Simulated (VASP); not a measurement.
Input of a VASP 6.6.1 run:

File INCAR:

```
SYSTEM = Ag3W2C3
ALGO     = Normal         ! electronic algorithm
DIPOL    = 0.5 0.5 0.472
EDIFF    = 1E-7           ! SCF threshold, eV
ENCUT    = 520            ! plane-wave cutoff, eV
GGA      = PE             ! functional
IDIPOL   = 3            
ISIF     = 2              ! what is computed and relaxed
ISMEAR   = 1              ! smearing method
KPAR     = 2            
LASPH    = .True.         ! aspherical terms in the spheres
LCHARG   = .True.         ! write CHGCAR
LDIPOL   = .True.       
LREAL    = .False.        ! projectors in reciprocal space
LVACPOTAV= .True.       
LVHAR    = .True.       
LWAVE    = .False.        ! write WAVECAR
NELM     = 100            ! most SCF steps
PREC     = Accurate       ! precision mode
SIGMA    = 0.1            ! smearing width, eV
```

File KPOINTS:

```
k-points
0
Gamma
  13 13 1
  0 0 0
```

The input POSCAR:

```
Ag3W2C3                                 
1.0
    1.4613884900      2.5311991400      0.0000000000
   -2.9227769700      0.0000000000      0.0000000000
    0.0000000000      0.0000000000     24.5827247600
  C               W               Ag            
     3     2     3
Selective dynamics
Direct
     0.6666669999999968    0.3333330000000032    0.2440738399999987   F   F   F
     0.6666669999999968    0.3333330000000032    0.3495577533953650   T   T   T
     0.6666669999999968    0.3333330000000032    0.4559586717840310   T   T   T
     0.0000000000000000    0.0000000000000000    0.2889080104228203   T   T   T
     0.0000000000000000    0.0000000000000000    0.4095002674103759   T   T   T
     0.6666669999999968    0.3333330000000032    0.5454020022933086   T   T   T
     0.3333340000000007    0.6666659999999993    0.6420715419758742   T   T   T
     0.0000000000000000    0.0000000000000000    0.7396557241146070   T   T   T
```

Potentials or basis: VASP PAW PBE potentials, release 64 (C, W_sv, Ag).

Launch:

```console
$ cat potpaw_PBE.64/C/POTCAR potpaw_PBE.64/W_sv/POTCAR potpaw_PBE.64/Ag/POTCAR > POTCAR
$ mpirun -np 2 vasp_std > vasp.out
```

Estimate the work function of the upper face.

4.56 eV.

What does it give for the work function of the lower face?

6.14 eV.

Estimate the band gap on the k mesh.

none (metal or under the smearing width).

What does it give for the largest force?

0.019 eV/Å.

Forces on the atoms (eV/Å):
```
C    0.000  0.000  0.019
C    0.000  0.000 -0.013
C    0.000  0.000 -0.010
W    0.000  0.000  0.011
W    0.000  0.000  0.007
Ag   0.000  0.000  0.002
Ag   0.000  0.000 -0.006
Ag   0.000  0.000 -0.009
```

The run has no spin-orbit coupling, so splittings on W are missing.

Time and hardware: the VASP run behind this needed 5.5 min of wall time on 2 MPI ranks of Intel Xeon Platinum 8259CL (Skylake/Cascade Lake). The host was shared with other jobs.
